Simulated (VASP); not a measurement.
# Band edges against the vacuum: GaSb(110), part 3 of 3

Where do the bulk band edges lie against the vacuum outside GaSb(110)?

VASP 6.6.1; PBE; plane waves and PAW (Ga, Sb).

So far, gap on the k-mesh (eV): step 5 (relaxing the slab) 0.313.

## 6. Vacuum level and density of states

A static run writes the electrostatic potential without exchange and correlation (LVHAR), which is flat in the vacuum and gives the level to count from. The dipole correction cancels the field that unlike faces would set up across the vacuum.

INCAR reads:

```
SYSTEM = GaSb
PREC = Normal
ENCUT = 320
EDIFF = 1E-06
NELM = 120
ISMEAR = 0
SIGMA = 0.03
LREAL = Auto
ALGO = Fast
GGA = PE
NBANDS = 54
LORBIT = 11
LWAVE = .FALSE.
LCHARG = .TRUE.
KPAR = 2
IDIPOL = 3
LDIPOL = .TRUE.
DIPOL = 0.5 0.5 0.5
LVHAR = .TRUE.
LVACPOTAV = .TRUE.
NEDOS = 1500
```

POSCAR reads:

```
GaSb
1.0
    4.4056278575      0.0000000000      0.0000000000
    0.0000000000      6.2304986668      0.0000000000
    0.0000000000      0.0000000000     33.6225114299
Ga Sb
9 9
Direct
    0.0000000000      0.0583593730      0.2529440836
    0.5000000000      0.4797602061      0.2999669161
    0.0000000000      0.9908961447      0.3690715275
    0.5000000000      0.4929275659      0.4336218257
    0.0000000000      0.9953745748      0.5000000000
    0.5000000000      0.4929275659      0.5663781743
    0.0000000000      0.9908961447      0.6309284725
    0.5000000000      0.4797602061      0.7000330839
    0.0000000000      0.0583593730      0.7470559164
    0.0000000000      0.7317836541      0.3040895520
    0.5000000000      0.2663452289      0.2294532726
    0.0000000000      0.7431709381      0.4345747459
    0.5000000000      0.2414086832      0.3677217573
    0.0000000000      0.7431709381      0.5654252541
    0.5000000000      0.2453218372      0.5000000000
    0.0000000000      0.7317836541      0.6959104480
    0.5000000000      0.2414086832      0.6322782427
    0.5000000000      0.2663452289      0.7705467274
```

KPOINTS reads:

```
Automatic mesh
0
Gamma
6 4 1
0 0 0
```

KPOINTS_OPT reads:

```
Line mode
14
Line-mode
Reciprocal
  0.00000000   0.00000000   0.00000000 GAMMA
  0.50000000   0.00000000   0.00000000 X

  0.50000000   0.00000000   0.00000000 X
  0.50000000   0.50000000   0.00000000 S

  0.50000000   0.50000000   0.00000000 S
  0.00000000   0.50000000   0.00000000 Y

  0.00000000   0.50000000   0.00000000 Y
  0.00000000   0.00000000   0.00000000 GAMMA

  0.00000000   0.00000000   0.00000000 GAMMA
  0.50000000   0.50000000   0.00000000 S
```

PAW data sets: Ga and Sb (PBE family, release 64).

The run is started by

```sh
$ mpirun -np 4 vasp_std
```

The program printed:

```text
[banner, memory and clock lines left out]
running    4 mpi-ranks, on    1 nodes
 distrk:  each k-point on    2 cores,    2 groups
 distr:  one band on    1 cores,    2 groups

 POSCAR found type information on POSCAR GaSb
 POSCAR found :  2 types and      18 ions
 LDA part: xc-table for (Slater+PW92), standard interpolation
 POSCAR, INCAR and KPOINTS ok, starting setup
 FFT: planning ... GRIDC
 FFT: planning ... GRID_SOFT
 FFT: planning ... GRID
 WAVECAR not read
 entering main loop
       N       E                     dE             d eps       ncg     rms          rms(c)
DAV:   1     0.288494633226E+03    0.28849E+03   -0.17018E+04  1304   0.663E+02
DAV:   2    -0.344325628037E+02   -0.32293E+03   -0.30971E+03  1684   0.141E+02
DAV:   3    -0.644906392723E+02   -0.30058E+02   -0.29568E+02  1560   0.449E+01
DAV:   4    -0.655442709692E+02   -0.10536E+01   -0.10491E+01  1744   0.969E+00
DAV:   5    -0.655778175343E+02   -0.33547E-01   -0.33531E-01  1834   0.195E+00    0.103E+01
RMM:   6    -0.650270397480E+02    0.55078E+00   -0.38635E-01  1372   0.164E+00    0.609E+00
RMM:   7    -0.648055078211E+02    0.22153E+00   -0.80457E-01  1482   0.241E+00    0.634E-01
RMM:   8    -0.648060650334E+02   -0.55721E-03   -0.67481E-02  1573   0.893E-01    0.363E-01
RMM:   9    -0.648092612113E+02   -0.31962E-02   -0.23393E-02  1608   0.478E-01    0.146E-01
RMM:  10    -0.648101152028E+02   -0.85399E-03   -0.42208E-03  1728   0.203E-01    0.944E-02
RMM:  11    -0.648106156653E+02   -0.50046E-03   -0.13851E-03  1552   0.120E-01    0.251E-02
RMM:  12    -0.648107918020E+02   -0.17614E-03   -0.40448E-04  1760   0.597E-02    0.186E-02
RMM:  13    -0.648110146184E+02   -0.22282E-03   -0.13163E-04  1539   0.325E-02    0.712E-03
RMM:  14    -0.648111381825E+02   -0.12356E-03   -0.49851E-05  1610   0.193E-02    0.538E-03
RMM:  15    -0.648111914701E+02   -0.53288E-04   -0.18464E-05  1483   0.113E-02    0.262E-03
RMM:  16    -0.648112235879E+02   -0.32118E-04   -0.94579E-06  1377   0.698E-03    0.123E-03
RMM:  17    -0.648112380234E+02   -0.14436E-04   -0.44810E-06  1290   0.442E-03    0.115E-03
RMM:  18    -0.648112563374E+02   -0.18314E-04   -0.11597E-06  1157   0.264E-03    0.529E-04
RMM:  19    -0.648112746073E+02   -0.18270E-04   -0.81466E-07  1076   0.184E-03    0.373E-04
RMM:  20    -0.648112792103E+02   -0.46030E-05   -0.14846E-07   736   0.109E-03    0.218E-04
RMM:  21    -0.648112843525E+02   -0.51422E-05   -0.19248E-07   765   0.101E-03    0.711E-05
RMM:  22    -0.648112848673E+02   -0.51476E-06   -0.22319E-08   515   0.766E-04
|                                                                             |
|           W    W    AA    RRRRR   N    N  II  N    N   GGGG   !!!           |
|           W    W   A  A   R    R  NN   N  II  NN   N  G    G  !!!           |
|           W    W  A    A  R    R  N N  N  II  N N  N  G       !!!           |
|           W WW W  AAAAAA  RRRRR   N  N N  II  N  N N  G  GGG   !            |
|           WW  WW  A    A  R   R   N   NN  II  N   NN  G    G                |
|           W    W  A    A  R    R  N    N  II  N    N   GGGG   !!!           |
|                                                                             |
|     Did not find any points to average over, which means that no vacuum     |
|     field-free region was found. Please increase the size of  your cell     |
|     in the dimension of the dipole correction to obtain accurate            |
|     workfunction values.                                                    |
|                                                                             |

   1 F= -.64811285E+02 E0= -.64811285E+02  d E =-.272411E-11
 Start KPOINTS_OPT (optional k-point list driver)
k-point batch [1-12\70]
       N       E                     dE             ncg
DAV:   1     0.338538711550E+03   -0.59626E+04     1296
DAV:   2    -0.344067392793E+04   -0.37792E+04     1670
DAV:   3    -0.380603655132E+04   -0.36536E+03     1576
DAV:   4    -0.381843479747E+04   -0.12398E+02     1728
DAV:   5    -0.381880530758E+04   -0.37051E+00     1856
DAV:   6    -0.381881698476E+04   -0.11677E-01     1800
DAV:   7    -0.381881741249E+04   -0.42773E-03     1840
DAV:   8    -0.381881743436E+04   -0.21871E-04     1624
DAV:   9    -0.381881743540E+04   -0.10408E-05     1184
DAV:  10    -0.381881743559E+04   -0.18275E-06      984
[...]
k-point batch [61-70\70]
       N       E                     dE             ncg
DAV:   1     0.430149827037E+03   -0.10885E+05     1080
DAV:   2    -0.267792282275E+04   -0.31081E+04     1414
DAV:   3    -0.296245914482E+04   -0.28454E+03     1344
DAV:   4    -0.297134078484E+04   -0.88816E+01     1464
DAV:   5    -0.297162624811E+04   -0.28546E+00     1568
DAV:   6    -0.297163382454E+04   -0.75764E-02     1496
DAV:   7    -0.297163419006E+04   -0.36552E-03     1576
DAV:   8    -0.297163420518E+04   -0.15118E-04     1312
DAV:   9    -0.297163420594E+04   -0.76788E-06     1016
```

The job ended after 3.8 min (4 MPI ranks of Intel Xeon Platinum 8375C at 2.90GHz (Ice Lake), shared host; peak memory 1.3 GiB).

Parts of OUTCAR (step 6):

```text
   NELECT =      72.0000    total number of electrons

 E-fermi :   0.3163

 k-point     1 :       0.0000    0.0000    0.0000
  band No.  band energies     occupation
    ...
     32      -0.1484      2.00000
     33      -0.1437      2.00000
     34      -0.0965      2.00000
     35       0.0749      2.00000
     36       0.1843      2.00000
     37       0.4977      0.00000
     38       1.2084      0.00000
     39       1.2882      0.00000
     40       1.3112      0.00000
     41       1.5516      0.00000
    ...

  Total       -2.1351009     -1.4507383     -0.9748842      0.0000000      0.0000000      0.0000000
  in kB       -3.7065360     -2.5184823     -1.6923994      0.0000000      0.0000000      0.0000000
  external PRESSURE =      -2.6391392 kB  Pullay stress =       0.0000000 kB

 POSITION                                       TOTAL-FORCE (eV/Angst)
 -----------------------------------------------------------------------------------
      0.00000      0.36361      8.50462        -0.000000      0.003145      0.011038
      2.20281      2.98915     10.08564        -0.000000      0.003186      0.016838
      0.00000      6.17378     12.40911        -0.000000     -0.000777      0.002116
      2.20281      3.07118     14.57945        -0.000000     -0.013353      0.016217
      0.00000      6.20168     16.81126        -0.000000     -0.002990      0.000000
      2.20281      3.07118     19.04306        -0.000000     -0.013353     -0.016217
      0.00000      6.17378     21.21340        -0.000000     -0.000777     -0.002116
      2.20281      2.98915     23.53687        -0.000000      0.003186     -0.016838
      0.00000      0.36361     25.11790         0.000000      0.003145     -0.011038
      0.00000      4.55938     10.22425        -0.000000      0.002367      0.016194
      2.20281      1.65946      7.71480        -0.000000      0.013842      0.001767
      0.00000      4.63033     14.61149        -0.000000     -0.022506      0.019539
      2.20281      1.50410     12.36373         0.000000      0.026884      0.010883
      0.00000      4.63033     19.01102        -0.000000     -0.022506     -0.019539
      2.20281      1.52848     16.81126        -0.000000     -0.022586      0.000000
      0.00000      4.55938     23.39826        -0.000000      0.002367     -0.016194
      2.20281      1.50410     21.25878         0.000000      0.026884     -0.010883
      2.20281      1.65946     25.90772        -0.000000      0.013842     -0.001767
 -----------------------------------------------------------------------------------
    total drift:                                0.000000     -0.033837      0.000005

  FREE ENERGIE OF THE ION-ELECTRON SYSTEM (eV)
  ---------------------------------------------------
  free  energy   TOTEN  =       -64.8112848673 eV

  energy  without entropy=      -64.8112848673  energy(sigma->0) =      -64.81128487

 vacuum level on the upper side and lower side of the slab         4.656         4.656

[... 8 parts as in an earlier step ...]

[... 10 further parts left out ...]
```

Numbers from this step:

```yaml
electronic_cycles: 22
fermi_energy: 0.3163 eV
least_gap_on_mesh_and_path: 0.3134 eV
least_direct_gap_on_mesh_and_path: 0.3134 eV
vacuum_levels: 4.656, 4.656 eV
ionisation_potentials_of_the_upper_and_lower_face: 4.472, 4.472 eV
electron_affinities_of_the_upper_and_lower_face: 4.158, 4.158 eV
```

Electronic bands along the path, in eV, zero at the valence-band top; v1 is the highest filled band, c1 the lowest empty one:

| point | v4 | v3 | v2 | v1 | c1 | c2 | c3 | c4 |
| --- | --- | --- | --- | --- | --- | --- | --- | --- |
| Γ | -0.33 | -0.28 | -0.11 | 0.00 | 0.31 | 1.02 | 1.10 | 1.13 |
| 0.46 of the way | -1.14 | -1.05 | -0.85 | -0.49 | 1.17 | 1.29 | 1.50 | 1.68 |
| X | -1.59 | -1.30 | -1.13 | -0.97 | 0.67 | 0.70 | 1.03 | 1.24 |
| 0.46 of the way | -1.35 | -1.33 | -1.03 | -0.91 | 0.83 | 0.93 | 1.50 | 1.51 |
| S | -1.24 | -1.16 | -0.86 | -0.79 | 0.38 | 0.91 | 1.02 | 1.85 |
| 0.46 of the way | -1.09 | -1.08 | -0.81 | -0.79 | 1.25 | 1.35 | 1.56 | 1.82 |
| Y | -1.01 | -0.98 | -0.92 | -0.87 | 0.37 | 0.54 | 0.59 | 1.03 |
| 0.46 of the way | -0.63 | -0.61 | -0.55 | -0.55 | 0.68 | 0.70 | 0.92 | 1.03 |
| Γ | -0.33 | -0.28 | -0.11 | 0.00 | 0.31 | 1.02 | 1.10 | 1.13 |
| 0.54 of the way | -1.12 | -1.00 | -0.72 | -0.64 | 0.89 | 1.26 | 1.46 | 1.72 |
| S | -1.24 | -1.16 | -0.86 | -0.79 | 0.38 | 0.91 | 1.02 | 1.85 |

Of the projections kept (Ga, Sb), the largest for each band there; the rest of the weight can lie on other orbitals:

| point | v4 | v3 | v2 | v1 | c1 | c2 | c3 | c4 |
| --- | --- | --- | --- | --- | --- | --- | --- | --- |
| Γ | Sb 0.68 | Sb 0.56 | Sb 0.63 | Sb 0.65 | Ga 0.52 | Ga 0.54 | Sb 0.52 | Ga 0.60 |
| X | Sb 0.56 | Sb 0.54 | Sb 0.65 | Sb 0.64 | Ga 0.79 | Ga 0.80 | Ga 0.63 | Ga 0.55 |
| S | Sb 0.55 | Sb 0.57 | Sb 0.62 | Sb 0.66 | Ga 0.68 | Ga 0.54 | Ga 0.65 | Ga 0.51 |
| Y | Sb 0.55 | Sb 0.55 | Sb 0.58 | Sb 0.59 | Ga 0.65 | Ga 0.61 | Ga 0.66 | Ga 0.52 |
| Γ | Sb 0.68 | Sb 0.56 | Sb 0.63 | Sb 0.65 | Ga 0.52 | Ga 0.54 | Sb 0.52 | Ga 0.60 |
| S | Sb 0.55 | Sb 0.57 | Sb 0.62 | Sb 0.66 | Ga 0.68 | Ga 0.54 | Ga 0.65 | Ga 0.51 |

The planar average of the electrostatic potential oscillates, so the rows of the table below give means over windows of 2.24 Å about each position, cut where the curve ends. Its maxima inside the range that stand out by 2 % of the span (Å: eV): 8.7: -0.177, 11.3: 0.535, 13.4: 0.548, 15.7: 0.588, 17.9: 0.588, 20.2: 0.548, 22.3: 0.535, 24.9: -0.177. Its minima: 7.8: -6.49, 10.3: -6.91, 12.3: -6.67, 14.7: -6.66, 16.8: -6.66, 18.9: -6.66, 21.3: -6.67, 23.3: -6.91, 25.8: -6.49.

Zero at the Fermi level. The planar average of the electrostatic potential by height; means over each step:

| height (Å) | planar average of the electrostatic potential (eV) |
| --- | --- |
| 1.12 | 4.34 |
| 3.36 | 4.34 |
| 5.60 | 4.03 |
| 7.84 | -2.61 |
| 10.08 | -3.83 |
| 12.32 | -3.45 |
| 14.56 | -3.46 |
| 16.80 | -3.46 |
| 19.04 | -3.46 |
| 21.28 | -3.45 |
| 23.52 | -3.82 |
| 25.76 | -2.64 |
| 28.00 | 4.01 |
| 30.24 | 4.34 |
| 32.48 | 4.34 |

Density of states in the PAW spheres, an atom over height of the layer and energy from the Fermi level.

Ten even steps from '0' (0.000 states/eV) to '9' (0.710 states/eV), each cell a mean:
```
01000000000010
00000000000000
11011111011011
53142222224135
95455444455459
85655555555658
65766676566756
34556555565543
33456555655433
23344555444332
01111222111110
11110000001111
12110010001121
13211212211231
13211111111231
25312222311352
39936555833993
16826767922861
00101222300100
00000000000000
00000000000000
00000000000000
```
Columns: height of the layer (Å) from 7.7 to 25.9 (not evenly spaced); rows upwards: energy from the Fermi level (eV) from -7.9 to 0.5.

Electrostatic potential energy in the cb plane at fractional x = 0.000, with atoms of Ga and Sb within 0.2 Å of it. With pseudopotentials it is smooth inside the atoms' cores, unlike the true potential.

Ten even steps from '0' (-59 eV) to '9' (5 eV), each cell a mean:
```
99999999999999999999976777899998699978998998
99999999999999999999998788876788777778865688
99999999999999999999999998610158877788610048
99999999999999999999999997200027999998200017
99999999999999999999999997100017999998200006
99999999999999999999999998300038999998500038
99999999999999999999999999742478999999854578
99999999999999999999999999988899999999988899
99999999999999999999999999999999999999999999
99999999999999999999999999999999999999999999
99999999999999999999999999999999999999999999
99999999999999999999999999999999999999999999
99999999999999999999999889999999999999999999
99999999999999999999987777999999999999999999
99999999999999999999977886899999877789999999
99999999999999999999868997799998778778999999
99999999999999999999868997799998699978999998
```
Columns run along c (16.0 Å, from fractional 0.00 to 0.48 of the cell; values clipped at the 3rd and 97th percentile), rows up along b (6.2 Å). Atoms in or near the plane, at fractional coordinates: Ga at (0.25, 0.06), Ga at (0.37, 0.99), Sb at (0.30, 0.73), Sb at (0.43, 0.74).

Valence density in the cb plane at fractional x = 0.000, with atoms of Ga and Sb within 0.2 Å of it. It is the smooth field of the valence electrons, not physical close to the nuclei.

Values in e/Å³, 9 rows by 16 columns, each cell a mean:
```
 0.00  0.00  0.00  0.00  0.00  0.00  0.01  0.06  0.19  0.32  0.27  0.27  0.13  0.27  0.28  0.28
 0.00  0.00  0.00  0.00  0.00  0.00  0.00  0.02  0.12  0.35  0.21  0.34  0.19  0.32  0.20  0.34
 0.00  0.00  0.00  0.00  0.00  0.00  0.00  0.01  0.06  0.27 -0.04  0.27  0.08  0.22  0.05  0.25
 0.00  0.00  0.00  0.00  0.00  0.00  0.00  0.00  0.03  0.22  0.31  0.15  0.03  0.10  0.30  0.24
 0.00  0.00  0.00  0.00  0.00  0.00  0.00  0.01  0.02  0.07  0.12  0.05  0.02  0.03  0.10  0.07
 0.00  0.00  0.00  0.00  0.00  0.00  0.01  0.02  0.03  0.03  0.03  0.02  0.02  0.02  0.02  0.02
 0.00  0.00  0.00  0.00  0.00  0.00  0.01  0.06  0.12  0.06  0.02  0.03  0.07  0.04  0.01  0.02
 0.00  0.00  0.00  0.00  0.00  0.00  0.01  0.12  0.18  0.13  0.03  0.08  0.18  0.10  0.02  0.04
 0.00  0.00  0.00  0.00  0.00  0.00  0.01  0.12  0.08  0.18  0.09  0.16  0.11  0.17  0.07  0.11
```
Columns run along c (16.0 Å, from fractional 0.00 to 0.48 of the cell), rows up along b (6.2 Å). Atoms in or near the plane, at fractional coordinates: Ga at (0.25, 0.06), Ga at (0.37, 0.99), Sb at (0.30, 0.73), Sb at (0.43, 0.74).

The map of layer states is cut here 0.5 eV above the Fermi level, so it leaves out the states above that.

The vacuum level lies 4.47 eV above the highest filled level at the upper face; both faces agree, as the slab has next to no dipole.

The program found no field-free point at its default tolerance, but its printed level agrees with the flat part of the planar average.

## 7. Lining up bulk and slab

This step: band edges against the vacuum, PBE; plane waves and PAW (VASP 6.6.1).

Derived from the runs above.

Numbers from this step:

| Property | Result |
| --- | --- |
| ionisation energy | 4.435 eV |
| offset spread | 0.009200 eV |
| bulk gap | 0 eV |
| slab gap | 0.3134 eV |
| buckling | 0.7898 Å |
| tilt | 31.36 degree |
| surface energy, relaxed | 0.4687 J/m² |

The averaged core potentials of the four middle atoms lie -3.229 eV from those of the bulk run. The Fermi level of the gapless bulk (3.450 eV), moved by that offset, is taken from the upper vacuum level (4.656 eV).

## 8. What came out

```json
{"ionisation energy": "4.44 eV", "buckling": "0.790 Å", "surface energy, relaxed": "0.469 J/m²"}
```

What this shows: The bulk Fermi level lies 4.44 eV below the vacuum of GaSb(110); the bulk gap is closed at this level, so no affinity is given. The top layer buckles by 0.79 Å, a tilt of 31°, with Sb outermost, as the anion takes the dangling-bond electrons and the cation flattens towards sp². The surface costs 0.47 J/m². The offsets of the four middle atoms spread by 0.01 eV; a shift common to all four would not show in it. One thickness was run. Semilocal band edges put the valence top too high and the gap too small. Spin-orbit coupling, left out here, would raise the valence top further.

[Lines on the potential files, build, host, timing and source positions are cut from VASP's logs without a mark.]

[Logs are printed without paths, hosts, clocks, repeated set-up lines and the standing remarks that a program may print on its own settings, such as how far it seeks lower states.]

[Hosts, paths, dates, database ids (printed as entryN), source tags and the programs' standing remarks are cut or masked in the printed files.]

[Runs that stopped without an error message from VASP are left out.]

[In band tables of VASP the shares of atoms and orbitals are scaled to a sum of 1 inside the atoms' spheres.]
